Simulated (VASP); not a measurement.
# LiVO2: structure and properties in VASP, part 3 of 6

What structure does LiVO2 take at this level, and what are its properties? Left out of this account: 1 further run (phonons: its modes failed a check). The start is a cell from a database of measured crystal structures.

VASP 6.6.1, plane waves and PAW; the level of theory is named at each step.

So far, gap on the k-mesh (eV): step 4 (magnetic order: antiferromagnetic, q = (1/2, 1/2, 1/2)) 0.473.

## Step 5: Magnetic order: antiferromagnetic, q = (1/2, 1/2, 0)

Level of this step: r2SCAN, spin-polarised from an antiferromagnetic start; plane waves and PAW (Li_sv, V_sv, O) (VASP).

Next, a pattern with opposite moments, which needs a doubled cell; q is given in the reciprocal vectors of the primitive cell.

The input, INCAR:

```
SYSTEM = LiVO2
PREC = Accurate
ENCUT = 650
EDIFF = 1E-06
NELM = 100
ISMEAR = 0
SIGMA = 0.05
LREAL = .FALSE.
ALGO = Normal
METAGGA = R2SCAN
LASPH = .TRUE.
NBANDS = 40
ISPIN = 2
MAGMOM = 0 0 2 -2 0 0 0 0
LMAXMIX = 4
LORBIT = 11
LWAVE = .FALSE.
LCHARG = .FALSE.
KPAR = 8
ISIF = 2
```

The input, POSCAR:

```
LiVO2
1.0
   -5.6746000000      0.0000000000      0.0000000000
   -1.4186500000     -2.4571738782      0.0000000000
    1.4186500000      0.8190579594      4.9244666667
Li V O
2 2 4
Direct
    0.0000000000      0.0000000000      0.0000000000
    0.5000000000      0.0000000000      0.0000000000
    0.7500000000      0.5000000000      0.5000000000
    0.2500000000      0.5000000000      0.5000000000
    0.1209000000      0.2418000000      0.7254000000
    0.6209000000      0.2418000000      0.7254000000
    0.8791000000      0.7582000000      0.2746000000
    0.3791000000      0.7582000000      0.2746000000
```

The input, KPOINTS:

```
Automatic mesh
0
Gamma
9 9 9
0 0 0
```

The projector-augmented-wave data sets are Li_sv, V_sv and O (PBE family, release 64).

The run is started by

```console
> mpirun -np 8 vasp_std
```

Output:

```text
[... set-up lines as in an earlier step ...]
 entering main loop
       N       E                     dE             d eps       ncg     rms          rms(c)
DAV:   1     0.783923953499E+03    0.78392E+03   -0.35430E+04 32808   0.188E+03
DAV:   2    -0.372963117197E+02   -0.82122E+03   -0.78089E+03 34792   0.548E+02
DAV:   3    -0.102228500766E+03   -0.64932E+02   -0.63935E+02 44592   0.161E+02
DAV:   4    -0.104684535371E+03   -0.24560E+01   -0.24416E+01 53144   0.258E+01
DAV:   5    -0.104758673554E+03   -0.74138E-01   -0.74130E-01 42648   0.324E+00    0.469E+01
DAV:   6    -0.765814656089E+02    0.28177E+02   -0.60496E+01 36992   0.671E+01    0.129E+01
DAV:   7    -0.771512010908E+02   -0.56974E+00   -0.84698E+00 34752   0.266E+01    0.143E+01
DAV:   8    -0.772243594957E+02   -0.73158E-01   -0.59696E-01 42448   0.463E+00    0.749E+00
DAV:   9    -0.773050680895E+02   -0.80709E-01   -0.92684E-01 40056   0.419E+00    0.198E+00
DAV:  10    -0.773305336427E+02   -0.25466E-01   -0.19203E-01 40648   0.230E+00    0.175E+00
DAV:  11    -0.773389549978E+02   -0.84214E-02   -0.50985E-02 37104   0.149E+00    0.844E-01
DAV:  12    -0.773470533882E+02   -0.80984E-02   -0.14547E-02 36528   0.737E-01    0.256E-01
DAV:  13    -0.773480132443E+02   -0.95986E-03   -0.19942E-03 37776   0.261E-01    0.154E-01
DAV:  14    -0.773484047409E+02   -0.39150E-03   -0.15110E-03 37224   0.149E-01    0.723E-02
DAV:  15    -0.773484737747E+02   -0.69034E-04   -0.31180E-04 42712   0.677E-02    0.336E-02
DAV:  16    -0.773484897720E+02   -0.15997E-04   -0.60071E-05 39360   0.370E-02    0.157E-02
DAV:  17    -0.773484890717E+02    0.70028E-06   -0.94088E-06 36504   0.214E-02
   1 F= -.77348489E+02 E0= -.77348489E+02  d E =-.193307E-14  mag=    -0.0000
```

The job ended after 5.7 min (8 MPI ranks of Intel Xeon 6975P-C (Granite Rapids), shared host; peak memory 8.5 GiB; 36 min of CPU time).

From OUTCAR (step 5):

```text
   k-points           NKPTS =    205   k-points in BZ     NKDIM =    205   number of bands    NBANDS=     40

   NELECT =      56.0000    total number of electrons

 E-fermi :   7.6221

 spin component 1
 k-point     1 :       0.0000    0.0000    0.0000
  band No.  band energies     occupation
    ...
     24       3.6867      1.00000
     25       4.2370      1.00000
     26       4.2567      1.00000
     27       6.5351      1.00000
     28       6.9129      1.00000
     29       7.9020      0.00000
     30       8.8885      0.00000
     31      10.4017      0.00000
     32      10.4315      0.00000
     33      11.1920      0.00000
    ...

 k-point     2 :       0.1111   -0.0000    0.0000
  band No.  band energies     occupation
    ...
     24       3.7550      1.00000
     25       4.0693      1.00000
     26       4.1668      1.00000
     27       6.5542      1.00000
     28       6.9640      1.00000
     29       7.9415      0.00000
     30       8.8734      0.00000
     31      10.3857      0.00000
     32      10.4427      0.00000
     33      11.1658      0.00000
    ...

  Total        5.6289641      4.5596831      2.5326485     -0.9260245      0.8458025     -1.4648664
  in kB      131.3435384    106.3934516     59.0956009    -21.6074091     19.7355484    -34.1804877
  external PRESSURE =      98.9441970 kB  Pullay stress =       0.0000000 kB

 POSITION                                       TOTAL-FORCE (eV/Angst)
 -----------------------------------------------------------------------------------
      0.00000      0.00000      0.00000         0.000000      0.000000      0.000000
     -2.83730      0.00000      0.00000         0.000000      0.000000      0.000000
     -4.25595     -0.81906      2.46223         0.000000      0.000000      0.000000
     -1.41865     -0.81906      2.46223         0.000000      0.000000     -0.000000
      0.00000      0.00000      3.57221        -0.332337      0.191875      1.201300
     -2.83730      0.00000      3.57221        -0.332337      0.191875      1.201300
     -5.67460     -1.63812      1.35226         0.332337     -0.191875     -1.201300
     -2.83730     -1.63812      1.35226         0.332337     -0.191875     -1.201300
 -----------------------------------------------------------------------------------
    total drift:                               -0.000000      0.000000      0.000000

  FREE ENERGIE OF THE ION-ELECTRON SYSTEM (eV)
  ---------------------------------------------------
  free  energy   TOTEN  =       -77.3484890717 eV

  energy  without entropy=      -77.3484890717  energy(sigma->0) =      -77.34848907

 magnetization (x)
# of ion       s       p       d       tot
------------------------------------------
    1        0.000   0.000   0.000   0.000
    2        0.000   0.000   0.000   0.000
    3        0.013   0.015   1.623   1.652
    4       -0.013  -0.015  -1.623  -1.652
    5        0.000   0.007   0.000   0.007
    6       -0.000  -0.007   0.000  -0.007
    7       -0.000  -0.007   0.000  -0.007
    8        0.000   0.007   0.000   0.007
--------------------------------------------------
tot          0.000   0.000   0.000   0.000

[... 4 parts as in an earlier step ...]

[... 12 further parts left out ...]
```

Numbers from this step:

```yaml
irreducible_k_points: 205
free_energy_toten: -77.3485 eV
fermi_energy: 7.622 eV
pressure: 9.894 GPa
valence_top_at_k: -0.4444, 0.2222, 0
least_direct_gap_at_k: 0.1111, -0.2222, 0.1111
gap_on_the_k_mesh: 0.5336 eV
least_direct_gap_on_the_k_mesh: 0.6177 eV
```

Force by atom:

```
atom  x (eV/Å)  y (eV/Å)  z (eV/Å)  size
 Li1      0.00      0.00      0.00  0.00
 Li2      0.00      0.00      0.00  0.00
  V3      0.00      0.00      0.00  0.00
  V4      0.00      0.00      0.00  0.00
  O5     -0.33      0.19      1.20  1.26
  O6     -0.33      0.19      1.20  1.26
  O7      0.33     -0.19     -1.20  1.26
  O8      0.33     -0.19     -1.20  1.26
```

The energy lies -22.8 meV an atom from the first pattern. The run ends antiferromagnetic with a largest moment of 1.65 μB, and the mesh shows a gap of 0.53 eV.

## Step 6: The orders side by side

This step: collinear orders at r2SCAN; plane waves and PAW (VASP 6.6.1).

This step runs nothing: it gathers the runs above.

Patterns, by row:

```
                                 start  atoms  energy less that of the first (meV/atom)  largest site moment (μB)          end state
                         ferromagnetic      4                                         0                      1.82      ferromagnetic
    antiferromagnetic, q = (0, 0, 1/2)      8                                      -0.5                      1.82  antiferromagnetic
antiferromagnetic, q = (1/2, 1/2, 1/2)      8                                     -22.9                      1.65  antiferromagnetic
  antiferromagnetic, q = (1/2, 1/2, 0)      8                                     -22.8                      1.65  antiferromagnetic
```

The session goes on in the lowest magnetic state found: antiferromagnetic, q = (1/2, 1/2, 1/2). The next one lies 0.1 meV an atom higher. Differences this small don't decide the order on unrelaxed cells.

(Continued in part 4 of 6.)

[Lines on the potential files, build, host, timing and source positions are cut from VASP's logs without a mark.]

[Logs are printed without paths, hosts, clocks, repeated set-up lines and the standing remarks that a program may print on its own settings, such as how far it seeks lower states.]

[Hosts, paths, dates, database ids (printed as entryN), source tags and the programs' standing remarks are cut or masked in the printed files.]

[A measured line is paired with the nearest computed mode of its activity, which favours agreement.]

[In band tables of VASP the shares of atoms and orbitals are scaled to a sum of 1 inside the atoms' spheres.]
